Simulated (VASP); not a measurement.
All values below come from PBE GGA, VASP's PBE PAW potentials (set 64) (plane waves; VASP).

Input for VASP

### INCAR
```
LREAL  =  .FALSE.
ISIF  =  2   ! forces and stress, cell fixed
ISMEAR  =  0   ! Gaussian
ENCUT  =  520
ALGO  =  Normal   ! blocked Davidson
EDIFF  =  1E-6
GGA  =  PE   ! PBE
LASPH  =  .TRUE.   ! aspherical one-centre terms
LCHARG  =  .FALSE.
NELECT  =  10.02
PREC  =  Accurate
LWAVE  =  .FALSE.
NELM  =  100   ! most electronic steps
SYSTEM  =  LiCl
SIGMA  =  0.05   ! width (eV)
```

File POSCAR:
```
LiCl
1
    0.0000000000     2.5700000000     2.5700000000
    2.5700000000     0.0000000000     2.5700000000
    2.5700000000     2.5700000000     0.0000000000
Li Cl
1 1
Direct
  0.0000000000   0.0000000000   0.0000000000
  0.5000000000   0.5000000000   0.5000000000
```

### KPOINTS
```
Automatic mesh
0
Gamma
8 8 8
0 0 0
```

POTCAR, in this order: Li_sv Cl (PBE.64 set). Program: vasp_std.

Output of the run:

OUTCAR:
```
 ion  position               nearest neighbor table
   1  0.000  0.000  0.000-   2 2.57   2 2.57   2 2.57   2 2.57   2 2.57   2 2.57
   2  0.500  0.500  0.500-   1 2.57   1 2.57   1 2.57   1 2.57   1 2.57   1 2.57
  LATTYP: Found a face centered cubic cell.
 ALAT       =     5.1400000000
 Subroutine PRICEL returns:
 Original cell was already a primitive cell.
 Subroutine GETGRP returns: Found 48 space group operations
The static configuration has the point symmetry O_h .
The dynamic configuration has the point symmetry O_h .
 Subroutine INISYM returns: Found 48 space group operations
 Subroutine IBZKPT returns following result:
 Found     29 irreducible k-points:

 Following reciprocal coordinates:
            Coordinates               Weight
  0.000000  0.000000  0.000000      1.000000
  0.125000  0.000000  0.000000      8.000000
  0.250000  0.000000  0.000000      8.000000
  0.375000  0.000000  0.000000      8.000000
  0.500000  0.000000  0.000000      4.000000
  0.125000  0.125000  0.000000      6.000000
  0.250000  0.125000  0.000000     24.000000
  0.375000  0.125000  0.000000     24.000000
  0.500000  0.125000  0.000000     24.000000
 -0.375000  0.125000  0.000000     24.000000
 -0.250000  0.125000  0.000000     24.000000
 -0.125000  0.125000  0.000000     12.000000
  0.250000  0.250000  0.000000      6.000000
  0.375000  0.250000  0.000000     24.000000
  0.500000  0.250000  0.000000     24.000000
 -0.375000  0.250000  0.000000     24.000000
 -0.250000  0.250000  0.000000     12.000000
  0.375000  0.375000  0.000000      6.000000
  0.500000  0.375000  0.000000     24.000000
 -0.375000  0.375000  0.000000     12.000000
  0.500000  0.500000  0.000000      3.000000
  0.375000  0.250000  0.125000     24.000000
  0.500000  0.250000  0.125000     48.000000
 -0.375000  0.250000  0.125000     24.000000
...
```

OSZICAR:
```
       N       E                     dE             d eps       ncg     rms          rms(c)
DAV:   1     0.458747766205E+02    0.45875E+02   -0.42803E+03   522   0.102E+03
DAV:   2    -0.514437949116E+01   -0.51019E+02   -0.49463E+02   720   0.163E+02
DAV:   3    -0.725588808478E+01   -0.21115E+01   -0.21086E+01   631   0.399E+01
DAV:   4    -0.731528057131E+01   -0.59392E-01   -0.59252E-01   825   0.627E+00
DAV:   5    -0.731574405414E+01   -0.46348E-03   -0.46347E-03   675   0.549E-01    0.280E+00
DAV:   6    -0.723761012091E+01    0.78134E-01   -0.18686E-01   582   0.248E+00    0.187E+00
DAV:   7    -0.723880561580E+01   -0.11955E-02   -0.55062E-02   762   0.152E+00    0.954E-01
DAV:   8    -0.724287394168E+01   -0.40683E-02   -0.83824E-03   595   0.784E-01    0.147E-01
DAV:   9    -0.724286246459E+01    0.11477E-04   -0.25232E-04   663   0.149E-01    0.444E-02
DAV:  10    -0.724292411613E+01   -0.61652E-04   -0.99833E-05   580   0.921E-02    0.268E-02
DAV:  11    -0.724293149116E+01   -0.73750E-05   -0.75284E-06   725   0.264E-02    0.792E-03
DAV:  12    -0.724293296808E+01   -0.14769E-05   -0.49535E-07   553   0.671E-03    0.504E-03
DAV:  13    -0.724293183447E+01    0.11336E-05   -0.17059E-07   270   0.395E-03    0.525E-04
DAV:  14    -0.724293182074E+01    0.13728E-07   -0.18300E-08   261   0.148E-03
   1 F= -.72429318E+01 E0= -.72426314E+01  d E =-.600884E-03
```

OUTCAR:
```
------------------------ aborting loop because EDIFF is reached ----------------------------------------
  FORCE on cell =-STRESS in cart. coord.  units (eV):
  Direction    XX          YY          ZZ          XY          YZ          ZX
  --------------------------------------------------------------------------------------
  Total        0.2499407      0.2499407      0.2499407     -0.0000000     -0.0000000     -0.0000000
  in kB       11.7955482     11.7955482     11.7955482     -0.0000000     -0.0000000     -0.0000000
  external PRESSURE =      11.7955482 kB  Pullay stress =       0.0000000 kB
  volume of cell :       33.95
      direct lattice vectors                 reciprocal lattice vectors
     0.000000000  2.570000000  2.570000000    -0.194552529  0.194552529  0.194552529
     2.570000000  0.000000000  2.570000000     0.194552529 -0.194552529  0.194552529
     2.570000000  2.570000000  0.000000000     0.194552529  0.194552529 -0.194552529
  FREE ENERGIE OF THE ION-ELECTRON SYSTEM (eV)
  ---------------------------------------------------
  free  energy   TOTEN  =        -7.2429318207 eV

  energy  without entropy=       -7.2423309367  energy(sigma->0) =       -7.24263138
```
(Selected blocks of OUTCAR.)

OUTCAR:
```
 val. band max:        6.8067596175   @ k =   0.0000   0.0000   0.0000

 cond. band min:       7.2558545070   @ k =   0.5000   0.0000   0.0000


 Fermi energy:         7.2497354020

 k-point     1 :       0.0000    0.0000    0.0000
  band No.  band energies     occupation
      1     -42.9949      2.00000
      2     -12.8532      2.00000
      3       0.5238      2.00000
      4       0.5238      2.00000
      5       0.5238      2.00000
      6       6.8068      2.00000
      7      12.4455      0.00000
      8      12.4455      0.00000
      9      12.4455      0.00000

 k-point     2 :       0.1250    0.0000    0.0000
  band No.  band energies     occupation
      1     -42.9944      2.00000
      2     -12.7786      2.00000
      3       0.0012      2.00000
      4       0.4833      2.00000
      5       0.4833      2.00000
      6       7.2683      0.59870
      7      11.6547      0.00000
      8      12.3406      0.00000
      9      12.3406      0.00000

 k-point     3 :       0.2500    0.0000    0.0000
  band No.  band energies     occupation
      1     -42.9935      2.00000
      2     -12.5885      2.00000
      3      -1.0449      2.00000
      4       0.3904      2.00000
      5       0.3904      2.00000
      6       7.7057      0.00000
      7      11.1976      0.00000
      8      11.1977      0.00000
      9      11.4641      0.00000

 k-point     4 :       0.3750    0.0000    0.0000
  band No.  band energies     occupation
      1     -42.9926      2.00000
      2     -12.3822      2.00000
      3      -1.9294      2.00000
      4       0.3042      2.00000
      5       0.3042      2.00000
      6       7.4399      0.00000
      7      10.3146      0.00000
      8      10.3146      0.00000
      9      12.6300      0.00000

 k-point     5 :       0.5000    0.0000    0.0000
  band No.  band energies     occupation
      1     -42.9922      2.00000
      2     -12.2913      2.00000
      3      -2.2686      2.00000
...
```

The cell is charged: it holds 0.02 electrons more than the neutral 10, with a uniform compensating background. The extra charge sits in the conduction band, so the printed "val. band max" is the bottom of that band at Γ, and the two printed band edges don't give the gap of LiCl. The valence band at Γ ends at 0.5238 eV (band 5).

The compound is LiCl in the rock salt structure. The cell was not relaxed at this level. The run is one of a series of settings (NELECT = 10.02 against the base run), some of them coarse on purpose.
